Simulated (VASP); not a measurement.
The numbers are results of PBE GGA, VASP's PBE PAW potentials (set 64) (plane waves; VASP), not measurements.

Input for VASP

File KPOINTS:
```
Automatic
0
gamma
  15 15 15
0 0 0
```

POSCAR:
```
TiN
1
    0.0000000000     2.0802021564     2.0802021564
    2.0802021564    -0.0000000000     2.0802021564
    2.0802021564     2.0802021564     0.0000000000
Ti N
1 1
Direct
  0.0000000000   0.0000000000   0.0000000000
  0.5000000000   0.5000000000   0.5000000000
```

**INCAR**
```
ALGO=Normal
EDIFF=1E-6
EDIFFG=-0.02
ENCUT=620
GGA=PE
IBRION=2
ISIF=3
ISMEAR=1
LASPH=.TRUE.
LCHARG=.FALSE.
LMAXMIX=4
LREAL=.FALSE.
LWAVE=.FALSE.
NELM=100
NSW=40
PREC=Accurate
PSTRESS=200
SIGMA=0.1
SYSTEM=TiN
```

POTCAR, in this order: Ti_sv N (PBE.64 set). Program: vasp_std.

The run wrote:

**OSZICAR**
```
       N       E                     dE             d eps       ncg     rms          rms(c)
DAV:   1     0.158731535230E+03    0.15873E+03   -0.10002E+04  2880   0.193E+03
DAV:   2    -0.102387400196E+02   -0.16897E+03   -0.16224E+03  3016   0.454E+02
DAV:   3    -0.239423904417E+02   -0.13704E+02   -0.13356E+02  3516   0.127E+02
DAV:   4    -0.246454984694E+02   -0.70311E+00   -0.69096E+00  3996   0.272E+01
DAV:   5    -0.246649565244E+02   -0.19458E-01   -0.19457E-01  3692   0.399E+00    0.199E+01
DAV:   6    -0.197869082088E+02    0.48780E+01   -0.29920E+01  3472   0.739E+01    0.664E+00
DAV:   7    -0.195868650541E+02    0.20004E+00   -0.30119E+00  3244   0.237E+01    0.554E+00
DAV:   8    -0.196129894544E+02   -0.26124E-01   -0.68436E-01  3076   0.124E+01    0.287E+00
DAV:   9    -0.195738216687E+02    0.39168E-01   -0.10354E-01  3172   0.532E+00    0.122E+00
DAV:  10    -0.195695887698E+02    0.42329E-02   -0.58086E-02  3136   0.381E+00    0.469E-01
DAV:  11    -0.195684890333E+02    0.10997E-02   -0.48836E-03  3240   0.112E+00    0.137E-01
DAV:  12    -0.195683846246E+02    0.10441E-03   -0.66295E-04  3616   0.414E-01    0.290E-02
DAV:  13    -0.195683883552E+02   -0.37306E-05   -0.52052E-05  3412   0.988E-02    0.861E-03
DAV:  14    -0.195683884052E+02   -0.50074E-07   -0.37550E-06  3064   0.265E-02
   1 F= -.17321063E+02 E0= -.17321139E+02  d E =-.173211E+02
```

### OUTCAR
```
------------------------ aborting loop because EDIFF is reached ----------------------------------------
  FORCE on cell =-STRESS in cart. coord.  units (eV):
  Direction    XX          YY          ZZ          XY          YZ          ZX
  --------------------------------------------------------------------------------------
  Total        2.2246734      2.2246734      2.2246734      0.0000000      0.0000000      0.0000000
  in kB      197.9840588    197.9840588    197.9840588      0.0000000      0.0000000      0.0000000
  external PRESSURE =      -2.0159412 kB  Pullay stress =     200.0000000 kB
  volume of cell :       18.00
      direct lattice vectors                 reciprocal lattice vectors
     0.000000000  2.080202156  2.080202156    -0.240361255  0.240361255  0.240361255
     2.080202156  0.000000000  2.080202156     0.240361255 -0.240361255  0.240361255
     2.080202156  2.080202156  0.000000000     0.240361255  0.240361255 -0.240361255
 POSITION                                       TOTAL-FORCE (eV/Angst)
 -----------------------------------------------------------------------------------
      0.00000      0.00000      0.00000        -0.000000     -0.000000     -0.000000
      2.08020      2.08020      2.08020         0.000000      0.000000      0.000000
 -----------------------------------------------------------------------------------
    total drift:                                0.000000     -0.000000     -0.000000
  FREE ENERGIE OF THE ION-ELECTRON SYSTEM (eV)
  ---------------------------------------------------
  free  energy   TOTEN  =       -19.5683884052 eV

  energy  without entropy=      -19.5686183868  energy(sigma->0) =      -19.56846507
  enthalpy is  TOTEN    =       -17.3210626156 eV   P V=        2.2473257897

 reached required accuracy - stopping structural energy minimisation
```
(Selected blocks of OUTCAR.)

### OUTCAR
```
 val. band max:       12.1981889089   @ k =  -0.0667   0.0667   0.0000

 cond. band min:      12.2173860012   @ k =  -0.4667   0.2667   0.0667


 Fermi energy:        12.2160611087

 k-point     1 :       0.0000    0.0000    0.0000
  band No.  band energies     occupation
      1     -45.5395      2.00000
      2     -21.4718      2.00000
      3     -21.4718      2.00000
      4     -21.4718      2.00000
      5      -5.2072      2.00000
      6      10.1339      2.00000
      7      10.1339      2.00000
      8      10.1339      2.00000
      9      11.5822      2.00000
     10      11.5822      2.00000
     11      11.5822      2.00000
     12      12.8827     -0.00000

 k-point     2 :       0.0667    0.0000    0.0000
  band No.  band energies     occupation
      1     -45.5342      2.00000
      2     -21.5084      2.00000
      3     -21.4747      2.00000
      4     -21.4747      2.00000
      5      -5.1113      2.00000
      6       9.6059      2.00000
      7       9.7298      2.00000
      8       9.7298      2.00000
      9      11.7233      2.00000
     10      11.7233      2.00000
     11      11.8633      2.00001
     12      13.3038     -0.00000

 k-point     3 :       0.1333    0.0000    0.0000
  band No.  band energies     occupation
      1     -45.5191      2.00000
      2     -21.6106      2.00000
      3     -21.4829      2.00000
      4     -21.4829      2.00000
      5      -4.8345      2.00000
      6       8.5536      2.00000
      7       8.9660      2.00000
      8       8.9660      2.00000
      9      12.0139      2.01490
     10      12.0139      2.01490
     11      12.2843      0.09313
     12      14.2356      0.00000

 k-point     4 :       0.2000    0.0000    0.0000
  band No.  band energies     occupation
      1     -45.4966      2.00000
      2     -21.7582      2.00000
      3     -21.4949      2.00000
      4     -21.4949      2.00000
      5      -4.4084      2.00000
      6       7.3647      2.00000
...
```

The compound is TiN in the rock salt structure. It was relaxed first under an external pressure of 20 GPa. The electron count is odd and the run is not spin-polarised, which forces a metal.
